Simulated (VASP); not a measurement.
Method: PBE GGA with D3 dispersion (Becke-Johnson damping), VASP's PBE PAW potentials (set 64) (plane waves; VASP 6.6.1).

The input files of a VASP run:

**KPOINTS**
```
Automatic mesh
0
gamma
 10 10 7
0 0 0
```

### INCAR
```
ALGO = Normal
EDIFF = 1E-7
EDIFFG = -0.01
ENCUT = 520
GGA = PE
IBRION = 2
ISIF = 4
ISMEAR = 1
IVDW = 12
LASPH = .TRUE.
LCHARG = .FALSE.
LREAL = .FALSE.
LWAVE = .FALSE.
NELM = 100
NSW = 30
PREC = Accurate
SIGMA = 0.1
SYSTEM = P
```

POSCAR:
```
P
1
    1.6587510314    -5.0775474066     0.0000000000
    1.6587510314     5.0775474066     0.0000000000
    0.0000000000     0.0000000000     4.1678268561
P
4
Direct
  0.1065397736   0.8934602264   0.9276508112
  0.3934602264   0.6065397736   0.4276508112
  0.6065397736   0.3934602264   0.5723491888
  0.8934602264   0.1065397736   0.0723491888
```

POTCAR, in this order: P (PBE.64 set). Program: vasp_std.

Output of the run:

### OSZICAR
```
       N       E                     dE             d eps       ncg     rms          rms(c)
DAV:   1     0.626593441501E+02    0.62659E+02   -0.86058E+03  3472   0.123E+03
DAV:   2    -0.174213603168E+02   -0.80081E+02   -0.77557E+02  4522   0.177E+02
DAV:   3    -0.214556234675E+02   -0.40343E+01   -0.40010E+01  4746   0.418E+01
DAV:   4    -0.215065622286E+02   -0.50939E-01   -0.50909E-01  4260   0.558E+00
DAV:   5    -0.215075873902E+02   -0.10252E-02   -0.10249E-02  4796   0.717E-01    0.104E+01
DAV:   6    -0.214090681619E+02    0.98519E-01   -0.64082E-02  4288   0.160E+00    0.615E+00
DAV:   7    -0.213684734058E+02    0.40595E-01   -0.10453E-01  4546   0.209E+00    0.298E-01
DAV:   8    -0.213681937370E+02    0.27967E-03   -0.10464E-02  4156   0.724E-01    0.152E-01
DAV:   9    -0.213682437153E+02   -0.49978E-04   -0.52475E-04  4720   0.163E-01    0.729E-02
DAV:  10    -0.213682522655E+02   -0.85502E-05   -0.62712E-05  4174   0.506E-02    0.301E-02
DAV:  11    -0.213682598229E+02   -0.75574E-05   -0.11461E-05  4408   0.291E-02    0.878E-03
DAV:  12    -0.213682602441E+02   -0.42119E-06   -0.56095E-07  4460   0.553E-03    0.294E-03
DAV:  13    -0.213682602114E+02    0.32690E-07   -0.14414E-07  2984   0.288E-03
   1 F= -.22968005E+02 E0= -.22968028E+02  d E =-.229680E+02
       N       E                     dE             d eps       ncg     rms          rms(c)
DAV:   1    -0.213683679689E+02   -0.10772E-03   -0.47903E-03  3784   0.411E-01    0.511E-02
DAV:   2    -0.213683479325E+02    0.20036E-04   -0.24772E-04  4600   0.111E-01    0.218E-02
DAV:   3    -0.213683280157E+02    0.19917E-04   -0.28930E-05  4300   0.350E-02    0.801E-03
DAV:   4    -0.213683267646E+02    0.12512E-05   -0.76829E-06  4612   0.180E-02    0.295E-03
DAV:   5    -0.213683267788E+02   -0.14276E-07   -0.55781E-07  3946   0.521E-03
   2 F= -.22968074E+02 E0= -.22968093E+02  d E =-.686947E-04
       N       E                     dE             d eps       ncg     rms          rms(c)
DAV:   1    -0.213683297862E+02   -0.30216E-05   -0.16226E-04  3784   0.756E-02    0.981E-03
DAV:   2    -0.213683292987E+02    0.48746E-06   -0.84507E-06  4660   0.205E-02    0.403E-03
DAV:   3    -0.213683287130E+02    0.58570E-06   -0.95129E-07  4240   0.635E-03    0.150E-03
DAV:   4    -0.213683286872E+02    0.25827E-07   -0.25042E-07  3518   0.329E-03
   3 F= -.22968076E+02 E0= -.22968095E+02  d E =-.710020E-04
       N       E                     dE             d eps       ncg     rms          rms(c)
DAV:   1    -0.213683922221E+02   -0.63509E-04   -0.40412E-03  3478   0.353E-01    0.273E-02
DAV:   2    -0.213684031969E+02   -0.10975E-04   -0.20825E-04  4756   0.108E-01    0.121E-02
DAV:   3    -0.213683991391E+02    0.40578E-05   -0.80530E-06  4300   0.193E-02    0.522E-03
DAV:   4    -0.213683988306E+02    0.30844E-06   -0.24593E-06  4892   0.972E-03    0.235E-03
DAV:   5    -0.213683988392E+02   -0.85311E-08   -0.20093E-07  2884   0.313E-03
   4 F= -.22968128E+02 E0= -.22968150E+02  d E =-.524690E-04
```

OUTCAR:
```
------------------------ aborting loop because EDIFF is reached ----------------------------------------
 Edisp (eV)   -1.59973
  FORCE on cell =-STRESS in cart. coord.  units (eV):
  Direction    XX          YY          ZZ          XY          YZ          ZX
  --------------------------------------------------------------------------------------
  Total       0.07377     0.07715     0.05838     0.00000     0.00000     0.00000
  in kB       1.68344     1.76055     1.33220     0.00000     0.00000     0.00000
  external pressure =        1.59 kB  Pullay stress =        0.00 kB
  volume of cell :       70.21
      direct lattice vectors                 reciprocal lattice vectors
     1.658399439 -5.084404732  0.000000000     0.301495519 -0.098339929  0.000000000
     1.658399439  5.084404732  0.000000000     0.301495519  0.098339929  0.000000000
     0.000000000  0.000000000  4.163088134     0.000000000  0.000000000  0.240206301
 POSITION                                       TOTAL-FORCE (eV/Angst)
 -----------------------------------------------------------------------------------
      1.65840      4.00253      3.86190         0.000000      0.001959      0.007941
      1.65840      1.08188      1.78036         0.000000     -0.001959      0.007941
      1.65840     -1.08188      2.38273         0.000000      0.001959     -0.007941
      1.65840     -4.00253      0.30119         0.000000     -0.001959     -0.007941
 -----------------------------------------------------------------------------------
    total drift:                                0.000000      0.000000     -0.000000
  FREE ENERGIE OF THE ION-ELECTRON SYSTEM (eV)
  ---------------------------------------------------
  free  energy   TOTEN  =       -22.9681282912 eV

  energy  without entropy=      -22.9681923067  energy(sigma->0) =      -22.96814963

 reached required accuracy - stopping structural energy minimisation
```
(Selected blocks of OUTCAR.)

File CONTCAR:
```
P
   1.00000000000000
     1.6583994391243770   -5.0844047319052859    0.0000000000000000
     1.6583994391243770    5.0844047319052859    0.0000000000000000
     0.0000000000000000    0.0000000000000000    4.1630881340402333
  P
     4
Direct
     0.1063916820558893    0.8936083179441108    0.9276526253039172
     0.3936083179441107    0.6063916820558892    0.4276526253039172
     0.6063916820558892    0.3936083179441107    0.5723473746960828
     0.8936083179441108    0.1063916820558893    0.0723473746960828
```

File OUTCAR:
```
 val. band max:        7.4575307269   @ k =  -0.4000   0.3000   0.0000

 cond. band min:       7.5308556518   @ k =   0.5000   0.1000   0.0000


 Fermi energy:         7.5207252850

 k-point     1 :       0.0000    0.0000    0.0000
  band No.  band energies     occupation
      1      -8.5868      2.00000
      2      -5.2210      2.00000
      3      -1.6968      2.00000
      4       0.1307      2.00000
      5       2.3411      2.00000
      6       3.2259      2.00000
      7       3.3632      2.00000
      8       4.5870      2.00000
      9       4.7818      2.00000
     10       6.0746      2.00000
     11       8.4807     -0.00000
     12       8.6983     -0.00000
     13       9.3530     -0.00000
     14      10.9233      0.00000

 k-point     2 :       0.1000    0.0000    0.0000
  band No.  band energies     occupation
      1      -8.4595      2.00000
      2      -5.1213      2.00000
      3      -1.8080      2.00000
      4       0.2644      2.00000
      5       2.4594      2.00000
      6       2.6135      2.00000
      7       2.8523      2.00000
      8       4.6370      2.00000
      9       4.6406      2.00000
     10       6.2418      2.00000
     11       8.6176     -0.00000
     12       9.5215      0.00000
     13      10.2494      0.00000
     14      10.3109      0.00000

 k-point     3 :       0.2000    0.0000    0.0000
  band No.  band energies     occupation
      1      -8.0802      2.00000
      2      -4.8205      2.00000
      3      -2.2651      2.00000
      4       0.6559      2.00000
      5       1.2712      2.00000
      6       2.1229      2.00000
      7       2.7990      2.00000
      8       4.5743      2.00000
      9       4.7702      2.00000
     10       6.3794      2.00000
     11       8.8074     -0.00000
     12       9.3266     -0.00000
     13      10.5158      0.00000
     14      11.0388      0.00000

 k-point     4 :       0.3000   -0.0000    0.0000
  band No.  band energies     occupation
...
```

The compound is P in the black structure. This run relaxes the cell's shape and the atoms at fixed volume, so a pressure of 1.59 kB is left. Band 11 is partly filled, so the result is metallic and the printed band edges don't mark a gap. Real black phosphorus is a semiconductor. Symmetry was kept, so distortions that lower it aren't found.
